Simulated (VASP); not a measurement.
# TiCuAg (TiCuAg in the AlB2 type) (P-6m2) in VASP: notebook

Runs on TiCuAg (TiCuAg in the AlB2 type). Level: PBEsol. Tasks: single point, relaxation of cell and atoms.

All numbers are computed with VASP 6.6.1; they aren't measurements. Logs are shortened: lines on timing, memory, paths and dates and some standing lists are left out, and cuts for length are marked.

### Step 1. The cell of the first run

It takes space group P-6m2 (No. 187, hexagonal). Conventional cell: a = 4.401 Å, b = 4.401 Å, c = 2.623 Å, α = 90.00°, β = 90.00°, γ = 120.00°. Within 3.5 Å of Ti (site symmetry -6m2) lie 2 Ti at 2.62 Å and 6 Cu at 2.86 Å and 6 Ag at 2.86 Å. Cu (site symmetry -6m2) has 3 Ag at 2.54 Å and 2 Cu at 2.62 Å and 6 Ti at 2.86 Å within 3.4 Å. Ag (site symmetry -6m2) has 3 Cu at 2.54 Å and 2 Ag at 2.62 Å and 6 Ti at 2.86 Å within 3.4 Å.

### Step 2. Single point, PBEsol

INCAR

```
SYSTEM = TiCuAg
PREC = Accurate ; ENCUT = 520
EDIFF = 1E-7 ; ISMEAR = 0
SIGMA = 0.1 ; LREAL = .False.
LASPH = .True. ; NELM = 100
ALGO = Normal ; ISIF = 2
LWAVE = .False. ; LCHARG = .True.
GGA = PS ; LELF = .True.
LVHAR = .True. ; NBANDS = 24
```

KPOINTS

```
Automatic mesh
0
Gamma
  9 9 12
  0 0 0
```

POSCAR

```
TiCuAg
1.0
    4.4006839315      0.0000000000      0.0000000000
   -2.2003419657      3.8111040787      0.0000000000
    0.0000000000      0.0000000000      2.6233852003
Ti Cu Ag
1 1 1
Direct
    0.0000000000      0.0000000000      0.0000000000
    0.3333333333      0.6666666667      0.5000000000
    0.6666666667      0.3333333333      0.5000000000
```

Potentials or basis: VASP PAW PBE potentials, release 64 (Ti_sv, Cu, Ag).

Launch:

```sh
> cat potpaw_PBE.64/Ti_sv/POTCAR potpaw_PBE.64/Cu/POTCAR potpaw_PBE.64/Ag/POTCAR > POTCAR
> mpirun -np 1 vasp_std > vasp.out
```

OUTCAR:

```text
SYSTEM = TiCuAg
   PREC = Accurate
   ENCUT = 520
   EDIFF = 1E-7
   ISMEAR = 0
   LREAL = .False.
   LASPH = .True.
   NELM = 100
   ISIF = 2
   GGA = PS

 ion  position               nearest neighbor table
   1  0.000  0.000  0.000-   3 2.86   3 2.86   3 2.86   3 2.86   3 2.86   3 2.86
   2  0.333  0.667  0.500-   3 2.54   3 2.54   3 2.54
   3  0.667  0.333  0.500-   2 2.54   2 2.54   2 2.54   1 2.86   1 2.86   1 2.86   1 2.86   1 2.86
                             1 2.86

  LATTYP: Found a hexagonal cell.
 ALAT       =     4.4006839315
 C/A-ratio  =     0.5961312471

  Lattice vectors:

 A1 = (   4.4006839315,   0.0000000000,   0.0000000000)
 A2 = (  -2.2003419657,   3.8111040787,   0.0000000000)
 A3 = (   0.0000000000,   0.0000000000,   2.6233852003)

Analysis of symmetry for initial positions (statically):
=====================================================================
 Subroutine PRICEL returns:
 Original cell was already a primitive cell.

 Routine SETGRP: Setting up the symmetry group for a
 hexagonal supercell.

 Subroutine GETGRP returns: Found 12 space group operations
 (whereof 12 operations were pure point group operations)
 out of a pool of 24 trial point group operations.

The static configuration has the point symmetry D_3h.

Analysis of symmetry for dynamics (positions and initial velocities):
=====================================================================
 Subroutine PRICEL returns:
 Original cell was already a primitive cell.

 Routine SETGRP: Setting up the symmetry group for a
 hexagonal supercell.

 Subroutine GETGRP returns: Found 12 space group operations
 (whereof 12 operations were pure point group operations)
 out of a pool of 24 trial point group operations.

The dynamic configuration has the point symmetry D_3h.

 Subroutine INISYM returns: Found 12 space group operations
 (whereof 12 operations are pure point group operations),
 and found     1 'primitive' translations

----------------------------------------------------------------------------------------

                                     Primitive cell

  volume of cell :      43.9980

  direct lattice vectors                    reciprocal lattice vectors
     4.400683931  0.000000000  0.000000000     0.227237406  0.131195577  0.000000000
    -2.200341966  3.811104079  0.000000000     0.000000000  0.262391155  0.000000000
     0.000000000  0.000000000  2.623385200     0.000000000  0.000000000  0.381186873

  length of vectors
     4.400683931  4.400683931  2.623385200     0.262391155  0.262391155  0.381186873

  position of ions in fractional coordinates (direct lattice)
     0.000000000  0.000000000  0.000000000
     0.333333333  0.666666667  0.500000000
     0.666666667  0.333333333  0.500000000

  ion indices of the primitive-cell ions
   primitive index   ion index
                 1           1
                 2           2
                 3           3

----------------------------------------------------------------------------------------

 KPOINTS: Automatic mesh

Automatic generation of k-mesh.
 Grid dimensions read from file:
 generate k-points for:    9    9   12

 Generating k-lattice:

  Cartesian coordinates                     Fractional coordinates (reciprocal lattice)
     0.025248601  0.014577286  0.000000000     0.111111111 -0.000000000  0.000000000
     0.000000000  0.029154573  0.000000000     0.000000000  0.111111111  0.000000000
     0.000000000  0.000000000  0.031765573     0.000000000  0.000000000  0.083333333

  Length of vectors
     0.029154573  0.029154573  0.031765573

  Shift w.r.t. Gamma in fractional coordinates (k-lattice)
     0.000000000  0.000000000  0.000000000

 Subroutine IBZKPT returns following result:
 ===========================================

 Found     84 irreducible k-points:

 Following reciprocal coordinates:
            Coordinates               Weight
  0.000000  0.000000  0.000000      1.000000
  0.111111  0.000000  0.000000      6.000000
  0.222222  0.000000  0.000000      6.000000
  0.333333 -0.000000  0.000000      6.000000
  0.444444  0.000000  0.000000      6.000000
  0.111111  0.111111  0.000000      6.000000
[... 16 lines left out ...]
  0.333333  0.222222  0.083333     24.000000
  0.333333  0.333333  0.083333      4.000000
 [... further k-points ...]
   k-points           NKPTS =     84   k-points in BZ     NKDIM =     84   number of bands    NBANDS=     24
   number of dos      NEDOS =    301   number of ions     NIONS =      3
   total plane-waves  NPLWV =  25920
   dimension x,y,z NGX =    36 NGY =   36 NGZ =   20
   dimension x,y,z NGXF=    72 NGYF=   72 NGZF=   40
   ions per type =               1   1   1
   NGX,Y,Z   is equivalent  to a cutoff of  13.60, 13.60, 12.67 a.u.
   NGXF,Y,Z  is equivalent  to a cutoff of  27.20, 27.20, 25.35 a.u.
 SYSTEM =  TiCuAg
   PREC   = accura    normal or accurate (medium, high low for compatibility)
   ISTART =      0    job   : 0-new  1-cont  2-samecut
   ICHARG =      2    charge: 1-file 2-atom 10-const
   ISPIN  =      1    spin polarized calculation?
   LNONCOLLINEAR =      F non collinear calculations
   LSORBIT =      F    spin-orbit coupling
   LASPH  =      T    aspherical Exc in radial PAW
   ENCUT  =  520.0 eV  38.22 Ry    6.18 a.u.   8.18  8.18  4.88*2*pi/ulx,y,z
   NELM   =    100;   NELMIN=  2; NELMDL= -5     # of ELM steps
   EDIFF  = 0.1E-06   stopping-criterion for ELM
   LREAL  =      F    real-space projection
   EDIFFG = 0.1E-05   stopping-criterion for IOM
   NSW    =      0    number of steps for IOM
   IBRION =     -1    ionic relax: 0-MD 1-quasi-New 2-CG
   NFREE  =      0    steps in history (QN), initial steepest desc. (CG)
   ISIF   =      2    stress and relaxation
   ISYM   =      2    0-nonsym 1-usesym 2-fastsym
   POTIM  = 0.5000    time-step for ionic-motion
   TEBEG  =    0.0;   TEEND  =   0.0 temperature during run
   PSTRESS=    0.0 pullay stress
   NELECT =      34.0000    total number of electrons
   NUPDOWN=      -1.0000    fix difference up-down
   EMIN   =  10.00;   EMAX   =-10.00  energy-range for DOS
   EFERMI =   0.00;   METHOD = LEGACY
   ISMEAR =     0;   SIGMA  =   0.10  broadening in eV -4-tet -1-fermi 0-gaus
   EFERMI_NEDOS =   21; number of points for ismear=-14 and -15
   IALGO  =     38    algorithm
   IMIX   =      4    mixing-type and parameters
     AMIX     =   0.40;   BMIX     =  1.00
     AMIX_MAG =   1.60;   BMIX_MAG =  1.00
  volume/ion in A,a.u.               =      14.67        98.97
  Fermi-wavevector in a.u.,A,eV,Ry     =   1.502300  2.838936 30.707078  2.256907
  Thomas-Fermi vector in A             =   2.613559
   LORBIT       =      0    0 simple, 1 ext, 2 COOP (PROOUT), +10 PAW based schemes
   GGA     = PS    functional components
   LHFCALC =     F    Hartree Fock is set to
   AEXX    =    0.0000 exact exchange contribution
   IVDW    =     0    specifies the selected vdW correction
   LEPSILON=     F    determine dielectric tensor
   LRPA    =     F    only Hartree local field effects (RPA)
 non-spin polarized calculation
 Gauss-broadening in eV      SIGMA  =   0.10
  energy-cutoff  :      520.00
  volume of cell :       44.00
 maximum number of plane-waves:      1210
 NGX is ok and might be reduce to    36
   NGX = 17   NGY = 17   NGZ =  9

 number of electron      33.9999998 magnetization

 Free energy of the ion-electron system (eV)
  ---------------------------------------------------
  ext. energy  EPLUGINS =         0.00000000
  ---------------------------------------------------
  free energy    TOTEN  =       -15.93748115 eV

  energy without entropy =      -15.92674732  energy(sigma->0) =      -15.93211423

 E-fermi :   8.6642     XC(G=0): -12.5338

 val. band max:        8.6314642878   @ k =   0.1111   0.0000   0.1667
 cond. band min:       8.6727178025   @ k =   0.2222   0.0000   0.1667
 fundamental gap:      0.0412535147
 Fermi energy:         8.6642120604

 k-point     1 :       0.0000    0.0000    0.0000
  band No.  band energies     occupation
      1     -48.0383      2.00000
      2     -24.4540      2.00000
      3     -24.4540      2.00000
      4     -23.7822      2.00000
      5       0.6227      2.00000
      6       2.0508      2.00000
[... 16 lines left out ...]
     23      14.0276      0.00000
     24      15.2858      0.00000

 k-point     2 :       0.1111    0.0000    0.0000
  band No.  band energies     occupation
      1     -48.0382      2.00000
      2     -24.4549      2.00000
      3     -24.4540      2.00000
      4     -23.7822      2.00000
      5       0.7663      2.00000
      6       2.0621      2.00000
[... 16 lines left out ...]
     23      13.9211      0.00000
     24      16.2890      0.00000

 k-point     3 :       0.2222    0.0000    0.0000
  band No.  band energies     occupation
      1     -48.0381      2.00000
      2     -24.4572      2.00000
      3     -24.4543      2.00000
      4     -23.7823      2.00000
      5       1.1724      2.00000
      6       2.0964      2.00000
[... 16 lines left out ...]
     23      14.3569      0.00000
     24      17.4647      0.00000

 k-point     4 :       0.3333   -0.0000    0.0000
  band No.  band energies     occupation
      1     -48.0380      2.00000
      2     -24.4598      2.00000
      3     -24.4545      2.00000
      4     -23.7823      2.00000
      5       1.7075      2.00000
      6       2.1756      2.00000
[... 16 lines left out ...]
     23      14.7056      0.00000
     24      18.9411      0.00000

 k-point     5 :       0.4444    0.0000    0.0000
  band No.  band energies     occupation
      1     -48.0379      2.00000
      2     -24.4615      2.00000
      3     -24.4547      2.00000
      4     -23.7824      2.00000
      5       1.9650      2.00000
      6       2.2997      2.00000
[... 16 lines left out ...]
     23      14.8673      0.00000
     24      20.7939      0.00000

 k-point     6 :       0.1111    0.1111    0.0000
  band No.  band energies     occupation
      1     -48.0381      2.00000
      2     -24.4564      2.00000
      3     -24.4543      2.00000
      4     -23.7823      2.00000
      5       1.0416      2.00000
      6       2.0848      2.00000
[... 16 lines left out ...]
     23      14.5006      0.00000
     24      16.5593      0.00000
[... 379 lines left out ...]
 k-point    21 :       0.4444    0.1111    0.0833
  band No.  band energies     occupation
      1     -48.0294      2.00000
      2     -24.4540      2.00000
      3     -24.4483      2.00000
      4     -23.8425      2.00000
      5       2.1957      2.00000
      6       2.4011      2.00000
[... 16 lines left out ...]
     23      15.4805      0.00000
     24      20.7403      0.00000

 k-point    22 :       0.2222    0.2222    0.0833
  band No.  band energies     occupation
      1     -48.0295      2.00000
      2     -24.4526      2.00000
      3     -24.4487      2.00000
      4     -23.8425      2.00000
      5       2.0811      2.00000
      6       2.3571      2.00000
[... 16 lines left out ...]
     23      16.4305      0.00000
     24      17.5612      0.00000

 k-point    23 :       0.3333    0.2222    0.0833
  band No.  band energies     occupation
      1     -48.0294      2.00000
      2     -24.4530      2.00000
      3     -24.4496      2.00000
      4     -23.8425      2.00000
      5       2.1989      2.00000
      6       2.4474      2.00000
[... 16 lines left out ...]
     23      16.8634      0.00000
     24      18.8602      0.00000

 k-point    24 :       0.3333    0.3333    0.0833
  band No.  band energies     occupation
      1     -48.0294      2.00000
      2     -24.4521      2.00000
      3     -24.4510      2.00000
      4     -23.8425      2.00000
      5       2.2131      2.00000
      6       2.4763      2.00000
[... 16 lines left out ...]
     23      18.5015      0.00000
     24      18.6776      0.00000

 [... further k-points ...]
[... 5 lines left out ...]
  --------------------------------------------------------------------------------------
  -------------------------------------------------------------------------------------
  Total        0.0277617      0.0277617     -0.0245683      0.0000000      0.0000000      0.0000000
  in kB        1.0109354      1.0109354     -0.8946483      0.0000000      0.0000000      0.0000000
  external PRESSURE =       0.3757408 kB  Pullay stress =       0.0000000 kB

 VOLUME and BASIS-vectors are now :
 -----------------------------------------------------------------------------
  energy-cutoff  :      520.00
  volume of cell :       44.00
      direct lattice vectors                 reciprocal lattice vectors
     4.400683931  0.000000000  0.000000000     0.227237406  0.131195577  0.000000000
    -2.200341966  3.811104079  0.000000000     0.000000000  0.262391155  0.000000000
     0.000000000  0.000000000  2.623385200     0.000000000  0.000000000  0.381186873

 POSITION                                       TOTAL-FORCE (eV/Angst)
 -----------------------------------------------------------------------------------
      0.00000      0.00000      0.00000         0.000000     -0.000000      0.000000
     -0.00000      2.54074      1.31169        -0.000000      0.000000      0.000000
      2.20034      1.27037      1.31169        -0.000000      0.000000      0.000000
 -----------------------------------------------------------------------------------
    total drift:                               -0.000002      0.000001     -0.000000

  FREE ENERGIE OF THE ION-ELECTRON SYSTEM (eV)
  ---------------------------------------------------
  free  energy   TOTEN  =       -15.9374811477 eV

  energy  without entropy=      -15.9267473211  energy(sigma->0) =      -15.93211423
```

Run time: 42 s. Hardware: 1 thread of Intel Xeon 6975P-C (Granite Rapids), shared host; peak memory 0.24 GiB.

Results:

```
Free energy            : -15.9375 eV
Pressure               : 0.0 GPa
Band gap on the k mesh : zero (bands 17 and 18 overlap by 1.74 eV)
```

Levels at points of the mesh, in eV from the Fermi level:
```
           k point  band 13  band 14  band 15  band 16  band 17  band 18  band 19  band 20  band 21  band 22
(0.00, 0.00, 0.00)    -3.23    -2.28    -2.28    -0.88    -0.88    -0.85     2.83     2.83     5.00     5.36
(0.00, 0.00, 0.50)    -3.13    -2.52    -1.88     0.53     0.53     0.54     1.89     1.89     4.95     7.08
```

Caveat: the PAW data sets were made with another functional, which shifts forces and pressure a little.

### Step 3. Relaxation of cell and atoms, PBEsol

INCAR

```
SYSTEM = TiCuAg
PREC = Accurate ; ENCUT = 600
EDIFF = 1E-6 ; ISMEAR = 0
SIGMA = 0.1 ; LREAL = .FALSE.
LASPH = .TRUE. ; NELM = 80
ALGO = Normal ; ISIF = 3
LWAVE = .FALSE. ; LCHARG = .FALSE.
GGA = PS ; IBRION = 2
NSW = 100 ; EDIFFG = -0.005
```

KPOINTS

```
Automatic mesh
0
G
  9 9 12
  0 0 0
```

POSCAR

```
TiCuAg
1.0
    4.3935264615      0.0000000000      0.0000000000
   -2.1967632307      3.8049055278      0.0000000000
    0.0000000000      0.0000000000      2.6360541833
Ti Cu Ag
1 1 1
Direct
    0.0000000000      0.0000000000      0.0000000000
    0.3333333333      0.6666666667      0.5000000000
    0.6666666667      0.3333333333      0.5000000000
```

Potentials or basis: VASP PAW PBE potentials, release 64 (Ti_sv, Cu, Ag).

Launch:

```sh
> cat potpaw_PBE.64/Ti_sv/POTCAR potpaw_PBE.64/Cu/POTCAR potpaw_PBE.64/Ag/POTCAR > POTCAR
> mpirun -np 1 vasp_std > vasp.out
```

OUTCAR:

```text
SYSTEM = TiCuAg
   PREC = Accurate
   ENCUT = 600
   EDIFF = 1E-6
   ISMEAR = 0
   LREAL = .FALSE.
   LASPH = .TRUE.
   NELM = 80
   ISIF = 3
   GGA = PS
   IBRION = 2
   NSW = 100
   EDIFFG = -0.005

 ion  position               nearest neighbor table
   1  0.000  0.000  0.000-   3 2.86   3 2.86   3 2.86   3 2.86   3 2.86   3 2.86
   2  0.333  0.667  0.500-   3 2.54   3 2.54   3 2.54
   3  0.667  0.333  0.500-   2 2.54   2 2.54   2 2.54   1 2.86   1 2.86   1 2.86   1 2.86   1 2.86
                             1 2.86

  LATTYP: Found a hexagonal cell.
 ALAT       =     4.3935264615
 C/A-ratio  =     0.5999859581

  Lattice vectors:

 A1 = (   4.3935264615,   0.0000000000,   0.0000000000)
 A2 = (  -2.1967632307,   3.8049055278,   0.0000000000)
 A3 = (   0.0000000000,   0.0000000000,   2.6360541833)

[... 362 lines left out ...]

 number of electron      33.9999993 magnetization

 Free energy of the ion-electron system (eV)
  ---------------------------------------------------
  ext. energy  EPLUGINS =         0.00000000
  ---------------------------------------------------
  free energy    TOTEN  =       -15.93776292 eV

  energy without entropy =      -15.92696691  energy(sigma->0) =      -15.93236492

 E-fermi :   8.6544     XC(G=0): -12.5298

 val. band max:        8.6209487358   @ k =   0.1111   0.0000   0.1667
 cond. band min:       8.6620547420   @ k =   0.2222   0.0000   0.1667
 fundamental gap:      0.0411060063
 Fermi energy:         8.6544470125

 k-point     1 :       0.0000    0.0000    0.0000
  band No.  band energies     occupation
      1     -48.0482      2.00000
      2     -24.4645      2.00000
      3     -24.4645      2.00000
      4     -23.7910      2.00000
      5       0.6182      2.00000
      6       2.0427      2.00000
[... 565 lines left out ...]
     20      10.0181      0.00000
     21      11.3316      0.00000

 [... further k-points ...]
[... 5 lines left out ...]
  --------------------------------------------------------------------------------------
  -------------------------------------------------------------------------------------
  Total       -0.0108220     -0.0108220     -0.0127885     -0.0000000      0.0000000      0.0000000
  in kB       -0.3938071     -0.3938071     -0.4653688     -0.0000000      0.0000000      0.0000000
  external PRESSURE =      -0.4176610 kB  Pullay stress =       0.0000000 kB
[... 18 lines left out ...]
  FREE ENERGIE OF THE ION-ELECTRON SYSTEM (eV)
  ---------------------------------------------------
  free  energy   TOTEN  =       -15.9377629187 eV

  energy  without entropy=      -15.9269669126  energy(sigma->0) =      -15.93236492

 reached required accuracy - stopping structural energy minimisation
```

It took 2.2 min on 1 thread of Intel Xeon 6975P-C (Granite Rapids), shared host; peak memory 0.27 GiB.

What came out:

```yaml
Free_energy: -15.9378 eV
Relaxed_volume: 14.68 Å³/atom
Relaxed_cell: a = 4.403 Å, b = 4.403 Å, c = 2.622 Å, α = 90.00°, β = 90.00°, γ = 120.00°
Space_group_after_relaxing_to_0.1_Å: P-6m2 (No. 187)
Energy_gained_by_relaxing: 0.4 meV/atom
Ionic_steps: 6
Pressure_after_relaxing: 0.0 GPa
Band_gap_on_the_k_mesh: zero (bands 17 and 18 overlap by 1.74 eV)
```

The path:
```
step  energy change (eV)  largest force (eV/Å)  pressure (GPa)  volume (Å³)
   1              0.0000                0.0000           -0.16        44.07
   2             -0.0011                0.0000            0.15        43.97
   3             -0.0011                0.0000            0.05        43.97
   4             -0.0011                0.0000            0.10        44.00
   5             -0.0010                0.0000           -0.26        44.10
   6             -0.0011                0.0000           -0.04        44.03
```

Final structure:
```cif
data_structure
_symmetry_space_group_name_H-M 'P 1'
_symmetry_Int_Tables_number 1
_cell_length_a 4.4030
_cell_length_b 4.4030
_cell_length_c 2.6225
_cell_angle_alpha 90.000
_cell_angle_beta 90.000
_cell_angle_gamma 120.000
_cell_volume 44.03
loop_
_atom_site_label
_atom_site_type_symbol
_atom_site_fract_x
_atom_site_fract_y
_atom_site_fract_z
_atom_site_occupancy
Ti1 Ti 0.00000 0.00000 0.00000 1
Cu1 Cu 0.33333 0.66667 0.50000 1
Ag1 Ag 0.66667 0.33333 0.50000 1
```

Caveat: the PAW data sets were made with another functional, which shifts forces and pressure a little.
